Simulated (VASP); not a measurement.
A convergence study with VASP on TlBr (CsCl type): one setting is varied, all else stays as given below, so the limit is that of these other settings.

```yaml
crystal:
  lattice:
    - [3.99000, 0.00000, 0.00000]
    - [0.00000, 3.99000, 0.00000]
    - [0.00000, 0.00000, 3.99000]
  atoms:
    - { symbol: Tl, position: [0.00000, 0.00000, 0.00000] }
    - { symbol: Br, position: [0.50000, 0.50000, 0.50000] }
```

Calculation: PBE GGA, VASP's PBE PAW potentials (set 64) (plane waves; VASP). The tightest run used: 550 eV cut-off, 16×16×16 Γ-centred mesh, Gaussian smearing of 0.050 eV, potentials Tl_d Br.

The reference is 16×16×16 mesh, which took about 3 core-minutes. Costs are core time on shared hosts, one run each; read them as rough ratios.

Problem. Of the settings 1×1×1 mesh; 2×2×2 mesh; 3×3×3 mesh; 4×4×4 mesh; 5×5×5 mesh; 6×6×6 mesh; 7×7×7 mesh; 8×8×8 mesh; 9×9×9 mesh; 10×10×10 mesh; 11×11×11 mesh; 12×12×12 mesh; 13×13×13 mesh; 14×14×14 mesh; 15×15×15 mesh; 16×16×16 mesh, which is the lowest that keeps the difference from the reference in E (eV/atom) within 0.01 from there on, and what does it cost?

Solution. 3×3×3 mesh; its cost over the reference is about 1/20.
```json
[
 {"setting": "1×1×1 mesh", "difference in E (eV/atom)": "0.0033", "cost over the reference": "about 1/20"},
 {"setting": "2×2×2 mesh", "difference in E (eV/atom)": "0.2406", "cost over the reference": "about 1/20"},
 {"setting": "3×3×3 mesh", "difference in E (eV/atom)": "0.0045", "cost over the reference": "about 1/20"},
 {"setting": "4×4×4 mesh", "difference in E (eV/atom)": "0.0058", "cost over the reference": "about 1/10"},
 {"setting": "5×5×5 mesh", "difference in E (eV/atom)": "0.0001", "cost over the reference": "about 1/20"},
 {"setting": "6×6×6 mesh", "difference in E (eV/atom)": "0.0003", "cost over the reference": "about 1/10"},
 {"setting": "7×7×7 mesh", "difference in E (eV/atom)": "0.0000", "cost over the reference": "about 1/8"},
 {"setting": "8×8×8 mesh", "difference in E (eV/atom)": "0.0000", "cost over the reference": "about 1/6"},
 {"setting": "9×9×9 mesh", "difference in E (eV/atom)": "0.0000", "cost over the reference": "about 1/5"},
 {"setting": "10×10×10 mesh", "difference in E (eV/atom)": "0.0000", "cost over the reference": "about 1/4"},
 {"setting": "11×11×11 mesh", "difference in E (eV/atom)": "0.0000", "cost over the reference": "about 1/3"},
 {"setting": "12×12×12 mesh", "difference in E (eV/atom)": "0.0000", "cost over the reference": "about 1/2"},
 {"setting": "13×13×13 mesh", "difference in E (eV/atom)": "0.0000", "cost over the reference": "within a factor of 2"},
 {"setting": "14×14×14 mesh", "difference in E (eV/atom)": "0.0000", "cost over the reference": "within a factor of 2"},
 {"setting": "15×15×15 mesh", "difference in E (eV/atom)": "0.0000", "cost over the reference": "within a factor of 2"},
 {"setting": "16×16×16 mesh", "difference in E (eV/atom)": "0.0000", "cost over the reference": "reference"}
]
```

Left out are rungs that failed or repeat a setting and relaxations that didn't move; long series are thinned to 24 rows.

The compound is TlBr in the CsCl type structure. The cell was not relaxed at this level.
